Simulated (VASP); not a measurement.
# Ag2IBr: structure and properties in VASP

Aim: relax Ag2IBr, then compute properties on the relaxed cell. The steps: rough relaxation of the start cell, relaxing cell and atoms (r2SCAN + rVV10), density, ELF and potential (r2SCAN + rVV10) and band structure (r2SCAN + rVV10). The cell is invented: it takes the structure of COD entry 9008829, AgI (space group 216 there), with some of its atoms replaced by other elements, volume scaled by an estimate. It may not be a known or stable phase. The atoms of the start are displaced at random from the sites of a R3m cell.

Program: VASP 6.6.1. Level of theory: r2SCAN with rVV10; plane waves and PAW (I, Ag, Br); invented cell. Results are calculated unless marked as measured.

### Step 1. The structure

Before any relaxation, the start is as follows. The structure is triclinic, space group P1 (No. 1). Conventional cell: a = 4.411 Å, b = 4.411 Å, c = 7.640 Å, α = 73.22°, β = 73.22°, γ = 60.00°. Nearest to I lie 4 Ag at 2.66 to 2.72 Å. Ag has 3 Br at 2.69 to 2.70 Å and 1 I at 2.72 Å nearest. Ag has 3 I at 2.66 to 2.72 Å and 1 Br at 2.72 Å nearest. Br has 4 Ag at 2.69 to 2.72 Å nearest. It derives from AgI. it takes the structure of COD entry 9008829, AgI (space group 216 there), with some of its atoms replaced by other elements, volume scaled by an estimate. Farther neighbours and most contacts between anions are not listed.

### Step 2. Rough relaxation of the start cell

The start is only an estimate, so a cheap relaxation brings it near a minimum before any careful run. r2SCAN adds the kinetic-energy density, costs more than a GGA and is run with LASPH. LUSE_VDW switches on a nonlocal correlation term for dispersion.

INCAR reads:

```
SYSTEM = Ag2IBr
PREC = Normal
ENCUT = 400
EDIFF = 1E-05
NELM = 60
ISMEAR = -1
SIGMA = 0.05
LREAL = .FALSE.
ALGO = Normal
METAGGA = R2SCAN
LUSE_VDW = .TRUE.
IVDW_NL = 2
BPARAM = 11.95
CPARAM = 0.0093
LASPH = .TRUE.
NBANDS = 24
LORBIT = 11
LWAVE = .FALSE.
LCHARG = .FALSE.
KPAR = 2
IBRION = 2
NSW = 40
ISIF = 3
EDIFFG = -0.04
```

POSCAR reads:

```
Ag2IBr
1.0
    2.2053400000      1.2732540000      7.2026100000
   -2.2053400000      1.2732540000      7.2026100000
    0.0000000000     -2.5465070000      7.2026100000
I Ag Br
1 2 1
Direct
    0.6324780000      0.6196030000      0.6263350000
    0.5015130000      0.5005760000      0.4983550000
   -0.0015800000      0.0017050000     -0.0007140000
    0.1289300000      0.1252270000      0.1233770000
```

KPOINTS reads:

```
Automatic mesh
0
Gamma
4 4 4
0 0 0
```

Potentials, in the order of the species: I, Ag and Br (PBE family, release 64).

On the command line:

```bash
> mpirun -np 2 vasp_std
```

Output:

```text
[banner, memory and clock lines left out]
running    2 mpi-ranks, on    1 nodes
 distrk:  each k-point on    1 cores,    2 groups
 distr:  one band on    1 cores,    1 groups

 POSCAR found type information on POSCAR I AgBr
 POSCAR found :  3 types and       4 ions
|                                                                             |
|               ----> ADVICE to this user running VASP <----                  |
|                                                                             |
|     You have switched on vdW-DFT.                                           |
|     This routine was written and supplied by Jiri Klimes. We recommend      |
|     that you carefully read and cite the following publications:            |
|       J. Klimes, D.R. Bowler, A. Michelides                                 |
|          J. Phys.: Cond Matt. 22 022201 (2010)                              |
|       J. Klimes, D.R. Bowler, A. Michelides                                 |
|          Phys. Rev. B. 83, 195131 (2011)                                    |
|     and references therein.                                                 |
|                                                                             |

|                                                                             |
|               ----> ADVICE to this user running VASP <----                  |
|                                                                             |
|     You enforced a specific xc type in the INCAR file but a different       |
|     [... a line on the potential file left out ...]
|     I HOPE YOU KNOW WHAT YOU ARE DOING!                                     |
|                                                                             |

 LDA part: xc-table for (None), standard interpolation
 POSCAR, INCAR and KPOINTS ok, starting setup
 FFT: planning ... GRIDC
 FFT: planning ... GRID_SOFT
 FFT: planning ... GRID
 WAVECAR not read
 entering main loop
       N       E                     dE             d eps       ncg     rms          rms(c)
Total rVV10 correction in eV:      1.2256903    46.0444761
Total rVV10 correction in eV:      1.2256903    46.0444761
DAV:   1     0.112020170451E+03    0.11202E+03   -0.14291E+04  1760   0.108E+03
DAV:   2    -0.807837214535E+02   -0.19280E+03   -0.18654E+03  2040   0.240E+02
DAV:   3    -0.899731952048E+02   -0.91895E+01   -0.91552E+01  2064   0.544E+01
DAV:   4    -0.900853379401E+02   -0.11214E+00   -0.11211E+00  2320   0.632E+00
DAV:   5    -0.900861189187E+02   -0.78098E-03   -0.78093E-03  2128   0.514E-01    0.879E+00
Total rVV10 correction in eV:      1.2210733    46.0444760
Total rVV10 correction in eV:      1.2210733    46.0444760
DAV:   6    -0.806805839260E+02    0.94055E+01   -0.93418E+00  1728   0.285E+01    0.941E+00
Total rVV10 correction in eV:      1.2277106    46.0444760
Total rVV10 correction in eV:      1.2277106    46.0444760
DAV:   7    -0.805903673750E+02    0.90217E-01   -0.37869E-01  2224   0.549E+00    0.644E+00
Total rVV10 correction in eV:      1.2412862    46.0444760
Total rVV10 correction in eV:      1.2412862    46.0444760
DAV:   8    -0.805630733266E+02    0.27294E-01   -0.32245E-01  1736   0.626E+00    0.116E+00
Total rVV10 correction in eV:      1.2459409    46.0444760
Total rVV10 correction in eV:      1.2459409    46.0444760
DAV:   9    -0.805640812157E+02   -0.10079E-02   -0.16520E-02  2240   0.979E-01    0.577E-01
Total rVV10 correction in eV:      1.2457453    46.0444760
Total rVV10 correction in eV:      1.2457453    46.0444760
DAV:  10    -0.805620779277E+02    0.20033E-02   -0.46435E-03  1784   0.703E-01    0.307E-01
Total rVV10 correction in eV:      1.2460317    46.0444760
Total rVV10 correction in eV:      1.2460317    46.0444760
DAV:  11    -0.805617945805E+02    0.28335E-03   -0.25054E-03  2040   0.410E-01    0.996E-02
Total rVV10 correction in eV:      1.2459409    46.0444760
Total rVV10 correction in eV:      1.2459409    46.0444760
DAV:  12    -0.805617674219E+02    0.27159E-04   -0.28357E-04  2000   0.146E-01    0.705E-02
Total rVV10 correction in eV:      1.2459672    46.0444760
Total rVV10 correction in eV:      1.2459672    46.0444760
DAV:  13    -0.805617715438E+02   -0.41219E-05   -0.31500E-05  1864   0.317E-02
Total rVV10 correction in eV:      1.2460047    46.0444760
Total rVV10 correction in eV:      1.2460047    46.0444760
Total rVV10 correction in eV:      1.2459940    46.0444760
Total rVV10 correction in eV:      1.2459940    46.0444760
   1 F= -.80561772E+02 E0= -.80561771E+02  d E =-.805618E+02
 curvature:   0.00 expect dE= 0.000E+00 dE for cont linesearch  0.000E+00
 trial: gam= 0.00000 g(F)=  0.140E-01 g(S)=  0.135E+00 ort = 0.000E+00 (trialstep = 0.100E+01)
 search vector abs. value=  0.149E+00
 bond charge predicted
       N       E                     dE             d eps       ncg     rms          rms(c)
Total rVV10 correction in eV:      1.2425473    46.0444760
Total rVV10 correction in eV:      1.2425473    46.0444760
DAV:   1    -0.821140966881E+02   -0.15523E+01   -0.35483E+01  1728   0.511E+01    0.950E+00
Total rVV10 correction in eV:      1.2684896    46.0444785
Total rVV10 correction in eV:      1.2684896    46.0444785
DAV:   2    -0.807138524248E+02    0.14002E+01   -0.42568E+00  1728   0.225E+01    0.331E+00
Total rVV10 correction in eV:      1.2775534    46.0444784
Total rVV10 correction in eV:      1.2775534    46.0444784
DAV:   3    -0.806563051327E+02    0.57547E-01   -0.37937E-01  1896   0.475E+00    0.279E+00
Total rVV10 correction in eV:      1.2831463    46.0444784
Total rVV10 correction in eV:      1.2831463    46.0444784
DAV:   4    -0.806320873164E+02    0.24218E-01   -0.48387E-02  1768   0.207E+00    0.589E-01
Total rVV10 correction in eV:      1.2859423    46.0444784
Total rVV10 correction in eV:      1.2859423    46.0444784
DAV:   5    -0.806296029166E+02    0.24844E-02   -0.22365E-02  2008   0.136E+00    0.326E-01
Total rVV10 correction in eV:      1.2856287    46.0444784
Total rVV10 correction in eV:      1.2856287    46.0444784
DAV:   6    -0.806294029957E+02    0.19992E-03   -0.16324E-03  1904   0.255E-01    0.164E-01
Total rVV10 correction in eV:      1.2862040    46.0444784
Total rVV10 correction in eV:      1.2862040    46.0444784
DAV:   7    -0.806293732095E+02    0.29786E-04   -0.48954E-04  2064   0.265E-01    0.383E-02
Total rVV10 correction in eV:      1.2862680    46.0444784
Total rVV10 correction in eV:      1.2862680    46.0444784
DAV:   8    -0.806293907679E+02   -0.17558E-04   -0.18251E-04  1840   0.719E-02    0.355E-02
Total rVV10 correction in eV:      1.2863920    46.0444784
Total rVV10 correction in eV:      1.2863920    46.0444784
DAV:   9    -0.806293923763E+02   -0.16084E-05   -0.78114E-06  1144   0.172E-02
Total rVV10 correction in eV:      1.2864348    46.0444784
Total rVV10 correction in eV:      1.2864348    46.0444784
Total rVV10 correction in eV:      1.2864176    46.0444784
Total rVV10 correction in eV:      1.2864176    46.0444784
   2 F= -.80629392E+02 E0= -.80629392E+02  d E =-.676208E-01
[... from here on, the cycles between the ionic steps are left out ...]
   3 F= -.80629599E+02 E0= -.80629599E+02  d E =-.678270E-01
   4 F= -.80629600E+02 E0= -.80629600E+02  d E =-.678281E-01
   5 F= -.80633555E+02 E0= -.80633555E+02  d E =-.395579E-02
   6 F= -.80641270E+02 E0= -.80641270E+02  d E =-.116703E-01
   7 F= -.80634184E+02 E0= -.80634184E+02  d E =-.458444E-02
   8 F= -.80642537E+02 E0= -.80642537E+02  d E =-.129371E-01
   9 F= -.80646049E+02 E0= -.80646049E+02  d E =-.351189E-02
  10 F= -.80647310E+02 E0= -.80647310E+02  d E =-.477334E-02
  11 F= -.80648008E+02 E0= -.80648008E+02  d E =-.697478E-03
 trial-energy change:   -0.000697  1 .order   -0.000702   -0.000912   -0.000493
 step:   3.0339(harm=  3.0339)  dis= 0.01218  next Energy=   -80.648302 (dE=-0.991E-03)
 bond charge predicted
       N       E                     dE             d eps       ncg     rms          rms(c)
Total rVV10 correction in eV:      1.2785340    46.0444789
Total rVV10 correction in eV:      1.2785340    46.0444789
DAV:   1    -0.806472740847E+02    0.73304E-03   -0.28336E-01  1728   0.289E+00    0.184E-01
Total rVV10 correction in eV:      1.2785361    46.0444787
Total rVV10 correction in eV:      1.2785361    46.0444787
DAV:   2    -0.806483070752E+02   -0.10330E-02   -0.65267E-03  2048   0.489E-01    0.759E-02
Total rVV10 correction in eV:      1.2785396    46.0444787
Total rVV10 correction in eV:      1.2785396    46.0444787
DAV:   3    -0.806482799079E+02    0.27167E-04   -0.87980E-05  2032   0.667E-02    0.483E-02
Total rVV10 correction in eV:      1.2785471    46.0444787
Total rVV10 correction in eV:      1.2785471    46.0444787
DAV:   4    -0.806482641480E+02    0.15760E-04   -0.53788E-05  2072   0.515E-02    0.142E-02
Total rVV10 correction in eV:      1.2785462    46.0444787
Total rVV10 correction in eV:      1.2785462    46.0444787
DAV:   5    -0.806482648354E+02   -0.68746E-06   -0.58958E-06   984   0.148E-02
Total rVV10 correction in eV:      1.2785452    46.0444787
Total rVV10 correction in eV:      1.2785452    46.0444787
Total rVV10 correction in eV:      1.2785457    46.0444787
Total rVV10 correction in eV:      1.2785457    46.0444787
  12 F= -.80648265E+02 E0= -.80648265E+02  d E =-.954738E-03
 curvature:  -2.31 expect dE=-0.122E-03 dE for cont linesearch -0.653E-06
 trial: gam= 0.02086 g(F)=  0.111E-04 g(S)=  0.417E-04 ort =-0.168E-04 (trialstep = 0.172E+01)
 search vector abs. value=  0.526E-04
 reached required accuracy - stopping structural energy minimisation
```

The job ended after 16 min (2 MPI ranks of Intel Xeon 6975P-C (Granite Rapids), shared host; peak memory 1.1 GiB; 33 min of CPU time).

The logs omit lines about the potential files and the build; timing stands in the text.

OUTCAR, selected parts (step 2):

```text
ion  position               nearest neighbor table
   1  0.632  0.620  0.626-   3 2.66   3 2.69   3 2.72   2 2.72
   2  0.502  0.501  0.498-   4 2.69   4 2.69   4 2.70   1 2.72
   3  0.998  0.002  0.999-   1 2.66   1 2.69   1 2.72   4 2.72
   4  0.129  0.125  0.123-   2 2.69   2 2.69   2 2.70   3 2.72

  LATTYP: Found a trigonal (rhomboedric) cell.
 ALAT       =     7.6395216523
 COS(alpha) =     0.8333333164

 Subroutine GETGRP returns: Found  1 space group operations
 (whereof  1 operations were pure point group operations)

The static configuration has the point symmetry C_1 .

 Found     36 irreducible k-points:

   k-points           NKPTS =     36   k-points in BZ     NKDIM =     36   number of bands    NBANDS=     24

   dimension x,y,z NGX =    40 NGY =   40 NGZ =   40
   dimension x,y,z NGXF=    80 NGYF=   80 NGZF=   80

   ENCUT  =  400.0 eV  29.40 Ry    5.42 a.u.  12.46 12.46 12.46*2*pi/ulx,y,z

   NELECT =      36.0000    total number of electrons

 k-points in reciprocal lattice and weights: Automatic mesh
   0.00000000  0.00000000  0.00000000       0.016
   0.25000000 -0.00000000  0.00000000       0.031
  -0.00000000  0.25000000  0.00000000       0.031
   0.00000000  0.00000000  0.25000000       0.031
   0.50000000 -0.00000000  0.00000000       0.016
  -0.00000000  0.50000000  0.00000000       0.016
   0.00000000  0.00000000  0.50000000       0.016
   0.25000000  0.25000000  0.00000000       0.031
  -0.25000000  0.00000000 -0.25000000       0.031
[...]
0.50000000  0.25000000 -0.25000000       0.031
   0.50000000  0.50000000  0.50000000       0.016

 average (electrostatic) potential at core
       1 -98.3232       2 -80.0980       3 -80.1947       4 -68.0962

 E-fermi :   2.9083

 k-point     1 :       0.0000    0.0000    0.0000
  band No.  band energies     occupation
    ...
     14       1.3172      2.00000
     15       1.3299      2.00000
     16       2.0376      2.00000
     17       2.1972      2.00000
     18       2.1997      2.00000
     19       3.5608      0.00000
     20       5.6105      0.00000
     21       8.9078      0.00000
     22       8.9400      0.00000
     23       9.1338      0.00000
    ...

 k-point     2 :       0.2500   -0.0000    0.0000
  band No.  band energies     occupation
    ...
     14       0.4578      2.00000
     15       0.8828      2.00000
     16       0.9944      2.00000
     17       1.6395      2.00000
     18       1.6814      2.00000
     19       5.0890      0.00000
     20       6.7724      0.00000
     21       7.8588      0.00000
     22       8.2634      0.00000
     23       9.5035      0.00000
    ...

 k-point     3 :      -0.0000    0.2500    0.0000
  band No.  band energies     occupation
    ...
     14       0.4430      2.00000
     15       0.8768      2.00000
     16       0.9988      2.00000
     17       1.6366      2.00000
     18       1.6876      2.00000
     19       5.0927      0.00000
     20       6.7854      0.00000
     21       7.8629      0.00000
     22       8.2595      0.00000
     23       9.5069      0.00000
    ...

  Total       -0.0204643     -0.0119669     -0.0490623      0.0127991      0.0035382     -0.0083062
  in kB       -0.2556908     -0.1495206     -0.6130079      0.1599184      0.0442082     -0.1037821
  external PRESSURE =      -0.3394065 kB  Pullay stress =       0.0000000 kB

  energy-cutoff  :      400.00
  volume of cell :      128.23
      direct lattice vectors                 reciprocal lattice vectors
     2.258284598  1.296969891  7.287450704     0.221998472  0.128432091  0.045570355
    -2.249731809  1.304336349  7.283647034    -0.221657148  0.127708389  0.045959966
     0.010645456 -2.603604156  7.285943908    -0.000457113 -0.256126781  0.045725320

 POSITION                                       TOTAL-FORCE (eV/Angst)
 -----------------------------------------------------------------------------------
      0.02479     -0.00005     13.64765         0.005344     -0.002237      0.001552
      0.01029      0.00745     10.83385         0.006320     -0.000086      0.006506
      0.00771     -0.00001      0.09810        -0.004844      0.002202     -0.005685
      0.01328      0.00756      2.78402        -0.006820      0.000121     -0.002373
 -----------------------------------------------------------------------------------
    total drift:                               -0.000379      0.000468     -0.004258

  FREE ENERGIE OF THE ION-ELECTRON SYSTEM (eV)
  ---------------------------------------------------
  free  energy   TOTEN  =       -80.6482648354 eV

  energy  without entropy=      -80.6482647352  energy(sigma->0) =      -80.64826479

 reached required accuracy - stopping structural energy minimisation

 total charge
# of ion       s       p       d       tot
------------------------------------------
    1        1.496   2.809   0.036   4.341
    2        0.258   0.184   9.340   9.782
    3        0.296   0.222   9.318   9.835
    4        1.600   3.249   0.029   4.877
--------------------------------------------------
tot          3.649   6.464  18.723  28.835

[... 3 further parts left out ...]
```

CONTCAR:

```
Ag2IBr
   1.00000000000000
     2.2582845975670840    1.2969698911738901    7.2874507040139918
    -2.2497318090765184    1.3043363486493889    7.2836470337934252
     0.0106454564337492   -2.6036041561091046    7.2859439081574600
  I               Ag              Br
     1     2     1
Direct
     0.6274258440591446    0.6217448696104805    0.6240437515736990
     0.4969449634663498    0.4965933402632514    0.4934671339360138
     0.0061817529500578    0.0027978114301778    0.0044848230741227
     0.1307884395244496    0.1259749786960943    0.1253572914161544
```

The gap is read on the k-mesh alone, so it is an upper bound where the band edges lie off the mesh. This relaxation is a rough one on cheap settings, only to bring the start near its minimum. The PAW data sets were made with PBE, which is usual practice but a small mismatch for other functionals.

Step by step:

| step | energy less that of the first step (eV) | largest force (eV/Å) | pressure (GPa) | volume (Å³) |
| --- | --- | --- | --- | --- |
| 1 | 0.0000 | 0.4372 | 2.46 | 121.35 |
| 2 | -0.0676 | 0.1938 | -0.29 | 129.72 |
| 3 | -0.0678 | 0.2050 | -0.09 | 129.17 |
| 4 | -0.0678 | 0.2011 | -0.16 | 129.33 |
| 5 | -0.0718 | 0.1693 | -0.11 | 129.10 |
| 6 | -0.0795 | 0.1275 | 0.04 | 128.40 |
| 7 | -0.0724 | 0.3223 | 0.38 | 126.99 |
| 8 | -0.0808 | 0.1543 | 0.08 | 128.02 |
| 9 | -0.0843 | 0.1050 | 0.05 | 128.12 |
| 10 | -0.0855 | 0.0804 | -0.01 | 128.24 |
| 11 | -0.0862 | 0.0437 | -0.02 | 128.23 |
| 12 | -0.0865 | 0.0091 | -0.03 | 128.23 |

| cell as run | before | after | change |
| --- | --- | --- | --- |
| a (Å) | 7.640 | 7.739 | +1.3 % |
| b (Å) | 7.640 | 7.734 | +1.2 % |
| c (Å) | 7.640 | 7.737 | +1.3 % |
| α (°) | 33.56 | 33.93 | +1.1 % |
| β (°) | 33.56 | 33.82 | +0.8 % |
| γ (°) | 33.56 | 33.88 | +1.0 % |
| volume (Å³/atom) | 30.34 | 32.06 | +5.7 % |

The atoms that moved most (Å, as changes of fractional coordinates times the final cell):

| atom | dx | dy | dz | length |
| --- | --- | --- | --- | --- |
| Ag3 | 0.015 | -0.002 | 0.102 | 0.104 |
| Ag2 | -0.001 | 0.002 | -0.098 | 0.098 |
| I1 | -0.016 | 0.002 | -0.038 | 0.041 |
| Br4 | 0.003 | -0.002 | 0.033 | 0.034 |

Final coordinates:

```
I Ag Br
1.0
     2.25828    1.29697    7.28745
    -2.24973    1.30434    7.28365
     0.01065   -2.60360    7.28594
I Ag Br
1 2 1
Direct
  0.62743 0.62174 0.62404
  0.49694 0.49659 0.49347
  0.00618 0.00280 0.00448
  0.13079 0.12597 0.12536
```

Numbers from this step:

```
electrons                       : 36
bands                           : 24
irreducible k-points            : 36
symmetry operations             : 1
free energy (TOTEN)             : -80.6483 eV
Fermi energy                    : 2.908 eV
pressure                        : -0.03394 GPa
metallic                        : no
valence top at k                : 0, 0, 0
conduction bottom at k          : 0, 0, 0
least direct gap at k           : 0, 0, 0
SCF cycles over all ionic steps : 78
gap on the k-mesh               : 1.361 eV
least direct gap on the k-mesh  : 1.361 eV
```

It ends with a largest force of 0.009 eV/Å and a pressure of -0.03 GPa.

[end of part 1 of 3]

[Lines on the potential files, build, host, timing and source positions are cut from VASP's logs without a mark.]

[Logs are printed without paths, hosts, clocks, repeated set-up lines and the standing remarks that a program may print on its own settings, such as how far it seeks lower states.]

[Hosts, paths, dates, database ids (printed as entryN), source tags and the programs' standing remarks are cut or masked in the printed files.]

[A measured line is paired with the nearest computed mode of its activity, which favours agreement.]

[In band tables of VASP the shares of atoms and orbitals are scaled to a sum of 1 inside the atoms' spheres.]
